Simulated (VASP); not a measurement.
## A VASP 6.6.1 single-point calculation on BaS

INCAR

```
NBANDS = 15
PREC = Accurate
LREAL = .FALSE.
LCHARG = .FALSE.
NELM = 50
LWAVE = .FALSE.
IBRION = -1
ISIF = 2
LASPH = .TRUE.
NSW = 0
ISMEAR = -1
ENCUT = 520
GGA = PE
EDIFF = 1E-7
SIGMA = 0.02
```

KPOINTS

```
KPOINTS created by Atomic Simulation Environment
0
Gamma
1 1 1
0 0 0
```

POSCAR

```
Ba S
 1.0000000000000000
    -0.3439649086000000    3.3739416861999998    3.3739416861999998
     3.3739416861999998   -0.3439649086000000    3.3739416861999998
     3.3739416861999998    3.3739416861999998   -0.3439649086000000
 Ba  S
   1   1
Cartesian
 -0.0753922433324558 -0.0753922433324558 -0.0753922433324558
  1.6763718592824557  1.6763718592824557  1.6763718592824555
```

The recommended PBE PAW datasets give the neutral cell 16 valence electrons.

Command

```
mpirun -np 1 vasp_std
```

OSZICAR

```
N       E                     dE             d eps       ncg     rms          rms(c)
DAV:   1     0.919094815493E+02    0.91909E+02   -0.64678E+03    30   0.885E+02
DAV:   2    -0.365108834616E+01   -0.95561E+02   -0.87018E+02    37   0.177E+02
DAV:   3    -0.109221789969E+02   -0.72711E+01   -0.72119E+01    44   0.499E+01
DAV:   4    -0.112197792735E+02   -0.29760E+00   -0.29759E+00    38   0.987E+00
DAV:   5    -0.112206810534E+02   -0.90178E-03   -0.90178E-03    37   0.676E-01    0.600E+00
DAV:   6    -0.102764692180E+02    0.94421E+00   -0.11114E+00    30   0.564E+00    0.462E+00
DAV:   7    -0.102407637896E+02    0.35705E-01   -0.38479E-01    37   0.318E+00    0.252E+00
DAV:   8    -0.102936653207E+02   -0.52902E-01   -0.54359E-02    30   0.169E+00    0.388E-01
DAV:   9    -0.103085735335E+02   -0.14908E-01   -0.14486E-02    30   0.838E-01    0.342E-01
DAV:  10    -0.103111829865E+02   -0.26095E-02   -0.14103E-03    30   0.308E-01    0.152E-01
DAV:  11    -0.103107057216E+02    0.47726E-03   -0.32527E-04    30   0.137E-01    0.399E-02
DAV:  12    -0.103106812409E+02    0.24481E-04   -0.41643E-05    30   0.406E-02    0.200E-02
DAV:  13    -0.103106778697E+02    0.33711E-05   -0.63291E-06    30   0.170E-02    0.763E-03
DAV:  14    -0.103106778332E+02    0.36559E-07   -0.72164E-07    37   0.581E-03
   1 F= -.10310678E+02 E0= -.10310678E+02  d E =-.115991E-10
```

Standard output (part)

```
POSCAR found type information on POSCAR BaS
 POSCAR found :  2 types and       2 ions
 LDA part: xc-table for (Slater+PW92), standard interpolation
 POSCAR, INCAR and KPOINTS ok, starting setup
 WAVECAR not read
 entering main loop
```

It converged. Results: gap between bands v and c on the k mesh 3.04 eV; least direct gap on the k mesh 3.04 eV; pressure -5.9 GPa; largest force 1.75 eV/Å. Band v is the last that the valence electrons fill when counted band by band, and c is the next.

**Question.** Why shouldn't this run be trusted?

**Answer.** One k point for a small cell. On sound settings PBE gives a gap of 2.67 eV on its mesh and a pressure of -0.6 GPa for the intended cell. This run's energy (σ→0) differs from it by -313 meV an atom.

Time and hardware: the VASP run behind this (2 atoms in its input) took 6.5 s of wall time on one MPI rank of Intel Xeon Platinum 8488C. The host was shared with other jobs, which can slow a run.
